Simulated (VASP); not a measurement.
# LaAg (F-43m) in VASP: a series of runs

LaAg is run at these levels: r2SCAN; tasks: single point.

Everything below comes from runs of VASP 6.6.1. Logs are shortened: lines on timing, memory, paths and dates and some standing lists are left out, and cuts for length are marked.

### Step 1. The cell of the first run

It takes space group F-43m (No. 216, cubic). Conventional cell: a = 6.829 Å, b = 6.829 Å, c = 6.829 Å, α = 90.00°, β = 90.00°, γ = 90.00°. Within 3.9 Å of La (site symmetry -43m) lie 4 Ag at 2.96 Å. Ag (site symmetry -43m) has 4 La at 2.96 Å within 3.9 Å.

### Step 2. Single point, r2SCAN

POSCAR

```
LaAg
1.0
    0.0000000000      3.4144151104      3.4144151104
    3.4144151104      0.0000000000      3.4144151104
    3.4144151104      3.4144151104      0.0000000000
La Ag
1 1
Direct
    0.0000000000      0.0000000000      0.0000000000
    0.2500000000      0.2500000000      0.2500000000
```

INCAR.step1

```
SYSTEM = LaAg
  PREC = Accurate
  ENCUT = 520
  ISMEAR = -1
  SIGMA = 0.1
  LREAL = .FALSE.
  LASPH = .TRUE.
  NELM = 60
  NBANDS = 18
  GGA = PE
  ALGO = Normal
  EDIFF = 1E-4
  LWAVE = .TRUE.
  LCHARG = .FALSE.
```

INCAR.step2

```
SYSTEM = LaAg
  PREC = Accurate
  ENCUT = 520
  EDIFF = 1E-6
  ISMEAR = -1
  SIGMA = 0.1
  LREAL = .FALSE.
  LASPH = .TRUE.
  NELM = 60
  ALGO = Normal
  ISIF = 2
  LWAVE = .FALSE.
  LCHARG = .FALSE.
  METAGGA = R2SCAN
  LMIXTAU = .TRUE.
  NBANDS = 18
  ISTART = 1
```

KPOINTS

```
Automatic mesh
0
G
  6 6 6
  0 0 0
```

Potentials or basis: VASP PAW PBE potentials, release 64 (La, Ag).

Started as:

```bash
cat potpaw_PBE.64/La/POTCAR potpaw_PBE.64/Ag/POTCAR > POTCAR
cp INCAR.step1 INCAR
mpirun -np 1 vasp_std > vasp.out
cp INCAR.step2 INCAR
mpirun -np 1 vasp_std > vasp.out
```

OUTCAR:

```text
SYSTEM = LaAg
   PREC = Accurate
   ENCUT = 520
   EDIFF = 1E-6
   ISMEAR = -1
   LREAL = .FALSE.
   LASPH = .TRUE.
   NELM = 60
   ISIF = 2
   METAGGA = R2SCAN
   ISTART = 1

 ion  position               nearest neighbor table
   1  0.000  0.000  0.000-   2 2.96   2 2.96   2 2.96   2 2.96
   2  0.250  0.250  0.250-   1 2.96   1 2.96   1 2.96   1 2.96

  LATTYP: Found a face centered cubic cell.
 ALAT       =     6.8288302208

  Lattice vectors:

 A1 = (   0.0000000000,   3.4144151104,   3.4144151104)
 A2 = (   3.4144151104,   0.0000000000,   3.4144151104)
 A3 = (   3.4144151104,   3.4144151104,   0.0000000000)

Analysis of symmetry for initial positions (statically):
=====================================================================
 Subroutine PRICEL returns:
 Original cell was already a primitive cell.

 Routine SETGRP: Setting up the symmetry group for a
 face centered cubic supercell.

 Subroutine GETGRP returns: Found 24 space group operations
 (whereof 24 operations were pure point group operations)
 out of a pool of 48 trial point group operations.

The static configuration has the point symmetry T_d .

Analysis of symmetry for dynamics (positions and initial velocities):
=====================================================================
 Subroutine PRICEL returns:
 Original cell was already a primitive cell.

 Routine SETGRP: Setting up the symmetry group for a
 face centered cubic supercell.

 Subroutine GETGRP returns: Found 24 space group operations
 (whereof 24 operations were pure point group operations)
 out of a pool of 48 trial point group operations.

The dynamic configuration has the point symmetry T_d .

 Subroutine INISYM returns: Found 24 space group operations
 (whereof 24 operations are pure point group operations),
 and found     1 'primitive' translations

----------------------------------------------------------------------------------------

                                     Primitive cell

  volume of cell :      79.6121

  direct lattice vectors                    reciprocal lattice vectors
     0.000000000  3.414415110  3.414415110    -0.146437965  0.146437965  0.146437965
     3.414415110  0.000000000  3.414415110     0.146437965 -0.146437965  0.146437965
     3.414415110  3.414415110  0.000000000     0.146437965  0.146437965 -0.146437965

  length of vectors
     4.828712157  4.828712157  4.828712157     0.253637995  0.253637995  0.253637995
[... 68 lines left out ...]
   LSORBIT =      F    spin-orbit coupling
   LASPH  =      T    aspherical Exc in radial PAW
   ENCUT  =  520.0 eV  38.22 Ry    6.18 a.u.   8.98  8.98  8.98*2*pi/ulx,y,z
   NELM   =     60;   NELMIN=  2; NELMDL=  0     # of ELM steps
   EDIFF  = 0.1E-05   stopping-criterion for ELM
   LREAL  =      F    real-space projection
   EDIFFG = 0.1E-04   stopping-criterion for IOM
   NSW    =      0    number of steps for IOM
   IBRION =     -1    ionic relax: 0-MD 1-quasi-New 2-CG
   NFREE  =      0    steps in history (QN), initial steepest desc. (CG)
   ISIF   =      2    stress and relaxation
   ISYM   =      2    0-nonsym 1-usesym 2-fastsym
   POTIM  = 0.5000    time-step for ionic-motion
   TEBEG  =    0.0;   TEEND  =   0.0 temperature during run
   PSTRESS=    0.0 pullay stress
   NELECT =      22.0000    total number of electrons
   NUPDOWN=      -1.0000    fix difference up-down
   EMIN   =  10.00;   EMAX   =-10.00  energy-range for DOS
   EFERMI =   0.00;   METHOD = LEGACY
   ISMEAR =    -1;   SIGMA  =   0.10  broadening in eV -4-tet -1-fermi 0-gaus
   EFERMI_NEDOS =   21; number of points for ismear=-14 and -15
   IALGO  =     38    algorithm
   IMIX   =      4    mixing-type and parameters
     AMIX     =   0.40;   BMIX     =  1.00
     AMIX_MAG =   1.60;   BMIX_MAG =  1.00
  volume/ion in A,a.u.               =      39.81       268.62
  Fermi-wavevector in a.u.,A,eV,Ry     =   1.066325  2.015061 15.470478  1.137048
  Thomas-Fermi vector in A             =   2.201905
   LORBIT       =      0    0 simple, 1 ext, 2 COOP (PROOUT), +10 PAW based schemes
   METAGGA = R2SCAN    functional components
   LHFCALC =     F    Hartree Fock is set to
   AEXX    =    0.0000 exact exchange contribution
   IVDW    =     0    specifies the selected vdW correction
   LEPSILON=     F    determine dielectric tensor
   LRPA    =     F    only Hartree local field effects (RPA)
 non-spin polarized calculation
  energy-cutoff  :      520.00
  volume of cell :       79.61
 maximum number of plane-waves:      2168
   NGX = 17   NGY = 17   NGZ = 17

 number of electron      21.9999997 magnetization

 Free energy of the ion-electron system (eV)
  ---------------------------------------------------
  ext. energy  EPLUGINS =         0.00000000
  ---------------------------------------------------
  free energy    TOTEN  =       -50.30819868 eV

  energy without entropy =      -50.26488061  energy(sigma->0) =      -50.28653964

 E-fermi :   4.7325     XC(G=0):  -9.0457

 val. band max:        4.6291300101   @ k =   0.1667   0.0000   0.0000
 cond. band min:       4.9301354516   @ k =  -0.3333   0.3333   0.1667
 fundamental gap:      0.3010054414
 Fermi energy:         4.7324723032

 k-point     1 :       0.0000    0.0000    0.0000
  band No.  band energies     occupation
      1     -30.1067      2.00000
      2     -13.3163      2.00000
      3     -13.3163      2.00000
      4     -13.3163      2.00000
      5      -0.8599      2.00000
      6      -0.8599      2.00000
[... 313 lines left out ...]
      5      -0.9735      2.00000
      6      -0.9705      2.00000
[... 10 lines left out ...]
     17       6.2407      0.00000
     18       6.2478      0.00000

------------------------ aborting loop because EDIFF is reached ----------------------------------------

  FORCE on cell =-STRESS in cart. coord.  units (eV):
  Direction    XX          YY          ZZ          XY          YZ          ZX
  --------------------------------------------------------------------------------------
  -------------------------------------------------------------------------------------
  Total        0.1570792      0.1570792      0.1570792      0.0000000     -0.0000000      0.0000000
  in kB        3.1611882      3.1611882      3.1611882      0.0000000     -0.0000000      0.0000000
  external PRESSURE =       3.1611882 kB  Pullay stress =       0.0000000 kB

 VOLUME and BASIS-vectors are now :
 -----------------------------------------------------------------------------
  energy-cutoff  :      520.00
  volume of cell :       79.61
      direct lattice vectors                 reciprocal lattice vectors
     0.000000000  3.414415110  3.414415110    -0.146437965  0.146437965  0.146437965
     3.414415110  0.000000000  3.414415110     0.146437965 -0.146437965  0.146437965
     3.414415110  3.414415110  0.000000000     0.146437965  0.146437965 -0.146437965

 POSITION                                       TOTAL-FORCE (eV/Angst)
 -----------------------------------------------------------------------------------
      0.00000      0.00000      0.00000         0.000000      0.000000      0.000000
      1.70721      1.70721      1.70721        -0.000000     -0.000000     -0.000000
 -----------------------------------------------------------------------------------
    total drift:                               -0.000000     -0.000000     -0.000000

  FREE ENERGIE OF THE ION-ELECTRON SYSTEM (eV)
  ---------------------------------------------------
  free  energy   TOTEN  =       -50.3081986754 eV

  energy  without entropy=      -50.2648806138  energy(sigma->0) =      -50.28653964
```

OSZICAR.step1:

```text
N       E                     dE             d eps       ncg     rms          rms(c)
DAV:   1     0.191372633280E+03    0.19137E+03   -0.84988E+03   576   0.156E+03
DAV:   2     0.202967720883E+02   -0.17108E+03   -0.16009E+03   712   0.227E+02
DAV:   3    -0.523083189049E+01   -0.25528E+02   -0.24316E+02   808   0.128E+02
DAV:   4    -0.721495333752E+01   -0.19841E+01   -0.19042E+01  1062   0.307E+01
DAV:   5    -0.726502356464E+01   -0.50070E-01   -0.49756E-01   768   0.425E+00    0.521E+00
DAV:   6    -0.688483017936E+01    0.38019E+00   -0.49663E+00   978   0.155E+01    0.248E+00
DAV:   7    -0.684103966024E+01    0.43791E-01   -0.39235E-01   940   0.481E+00    0.124E+00
DAV:   8    -0.684458296983E+01   -0.35433E-02   -0.11820E-01   914   0.250E+00    0.336E-01
DAV:   9    -0.684360658616E+01    0.97638E-03   -0.15472E-02  1040   0.110E+00    0.192E-01
DAV:  10    -0.684412869004E+01   -0.52210E-03   -0.31999E-03  1096   0.395E-01    0.973E-02
DAV:  11    -0.684412190561E+01    0.67844E-05   -0.24432E-04   678   0.154E-01
   1 F= -.68441219E+01 E0= -.68149125E+01  d E =-.584187E-01
```

Wall time 1.9 min (1 thread of Intel Xeon Platinum 8488C (Sapphire Rapids), shared host); peak memory 0.23 GiB.

Results:

```yaml
Free_energy: -50.3082 eV
Pressure: 0.3 GPa
Band_gap_on_the_k_mesh: zero (bands 11 and 12 overlap by 0.08 eV)
```

Caveat: the PAW data sets were made with another functional, which shifts forces and pressure a little; spin-orbit coupling is left out, which moves the levels of the heavy elements.

### Step 3. Single point, r2SCAN

This run uses another cell than the first one, of 40.21 Å³/atom.

POSCAR

```
LaAg
1.0
    0.0000000000      3.4258729651      3.4258729651
    3.4258729651      0.0000000000      3.4258729651
    3.4258729651      3.4258729651      0.0000000000
La Ag
1 1
Direct
    0.0000000000      0.0000000000      0.0000000000
    0.2500000000      0.2500000000      0.2500000000
```

INCAR.step1

```
SYSTEM = LaAg
PREC = Accurate
ENCUT = 520
ISMEAR = -1
SIGMA = 0.1
LREAL = .FALSE.
LASPH = .TRUE.
NELM = 80
NBANDS = 18
GGA = PE
ALGO = Normal
EDIFF = 1E-4
LWAVE = .TRUE.
LCHARG = .FALSE.
```

INCAR.step2

```
SYSTEM = LaAg
PREC = Accurate
ENCUT = 520
EDIFF = 1E-6
ISMEAR = -1
SIGMA = 0.1
LREAL = .FALSE.
LASPH = .TRUE.
NELM = 80
ALGO = Normal
ISIF = 2
LWAVE = .FALSE.
LCHARG = .FALSE.
METAGGA = R2SCAN
LMIXTAU = .TRUE.
NBANDS = 18
ISTART = 1
```

KPOINTS is that of step 2.

Potentials or basis: VASP PAW PBE potentials, release 64 (La, Ag).

Started as:

```bash
cat potpaw_PBE.64/La/POTCAR potpaw_PBE.64/Ag/POTCAR > POTCAR
cp INCAR.step1 INCAR
mpirun -np 1 vasp_std > vasp.out
cp INCAR.step2 INCAR
mpirun -np 1 vasp_std > vasp.out
```

Run time: 78 s. Hardware: 1 thread of Intel Xeon Platinum 8488C (Sapphire Rapids), shared host; peak memory 0.23 GiB.

Results (log left out):

- Free energy: -50.3090 eV
- Pressure: 0.0 GPa
- Band gap on the k mesh: zero (bands 11 and 12 overlap by 0.08 eV)

Levels at points of the mesh, in eV from the Fermi level:
| k point | band 9 | band 10 | band 11 | band 12 | band 13 | band 14 |
| --- | --- | --- | --- | --- | --- | --- |
| (0.00, 0.00, 0.00) | -5.40 | -4.35 | 0.28 | 0.28 | 0.28 | 1.12 |
| (0.50, 0.00, 0.00) | -5.46 | -2.85 | -0.36 | 0.60 | 0.60 | 1.23 |
| (0.50, 0.50, 0.00) | -5.45 | -2.15 | -1.16 | 1.01 | 1.21 | 1.21 |

Caveat: the PAW data sets were made with another functional, which shifts forces and pressure a little; spin-orbit coupling is left out, which moves the levels of the heavy elements.

### Step 4. Single point, r2SCAN

This run uses another cell than the first one, of 40.61 Å³/atom.

POSCAR

```
LaAg
1.0
    0.0000000000      3.4372546865      3.4372546865
    3.4372546865      0.0000000000      3.4372546865
    3.4372546865      3.4372546865      0.0000000000
La Ag
1 1
Direct
    0.0000000000      0.0000000000      0.0000000000
    0.2500000000      0.2500000000      0.2500000000
```

INCAR.step1

```
ALGO = Normal ; EDIFF = 1E-4
ENCUT = 520 ; GGA = PE
ISMEAR = -1 ; LASPH = T
LCHARG = F ; LREAL = F
LWAVE = T ; NBANDS = 18
NELM = 80 ; PREC = Accurate
SIGMA = 0.1
```

INCAR.step2

```
ALGO = Normal ; EDIFF = 1E-6
ENCUT = 520 ; ISIF = 2
ISMEAR = -1 ; ISTART = 1
LASPH = T ; LCHARG = F
LMIXTAU = T ; LREAL = F
LWAVE = F ; METAGGA = R2SCAN
NBANDS = 18 ; NELM = 80
PREC = Accurate ; SIGMA = 0.1
```

KPOINTS

```
k-points
0
Gamma
  6 6 6
```

Started as:

```bash
cat potpaw_PBE.64/La/POTCAR potpaw_PBE.64/Ag/POTCAR > POTCAR
cp INCAR.step1 INCAR
mpirun -np 1 vasp_std > vasp.out
cp INCAR.step2 INCAR
mpirun -np 1 vasp_std > vasp.out
```

Run time: 74 s. Hardware: 1 thread of Intel Xeon Platinum 8488C (Sapphire Rapids), shared host; peak memory 0.23 GiB.

The run converged. Its results:

- Free energy: -50.3082 eV
- Pressure: -0.4 GPa
- Band gap on the k mesh: zero (bands 11 and 12 overlap by 0.09 eV)

Levels at points of the mesh, in eV from the Fermi level:
```
           k point  band 7  band 8  band 9  band 10  band 11  band 12  band 13  band 14  band 15  band 16
(0.00, 0.00, 0.00)   -5.37   -5.37   -5.37    -4.34     0.28     0.28     0.28     1.10     1.35     1.35
(0.50, 0.00, 0.00)   -5.51   -5.43   -5.43    -2.85    -0.37     0.59     0.59     1.20     1.40     1.40
(0.50, 0.50, 0.00)   -5.51   -5.51   -5.42    -2.15    -1.14     1.00     1.19     1.19     1.44     1.45
```

Caveat: the PAW data sets were made with another functional, which shifts forces and pressure a little; spin-orbit coupling is left out, which moves the levels of the heavy elements.

### Step 5. Overview

```csv
cell,gap on the mesh (eV),pressure (GPa)
"a = 4.829 Å, angles 60.0°, 2 atoms",none,0.3
"a = 4.845 Å, angles 60.0°, 2 atoms",none,0.0
"a = 4.861 Å, angles 60.0°, 2 atoms",none,-0.4
```

Alike in all rows: task single point; level r2SCAN; potentials or basis VASP PAW PBE potentials, release 64 (La, Ag); no spin polarisation; k mesh 6 × 6 × 6; cutoff (eV) 520; smearing fermi-dirac 0.1 eV.

Caveats: the PAW data sets were made with another functional, which shifts forces and pressure a little; spin-orbit coupling is left out, which moves the levels of the heavy elements.

Absolute energies hang on the potentials; compare differences alone.

The gap in the log of VASP goes by the Fermi energy; the results here count the filled bands.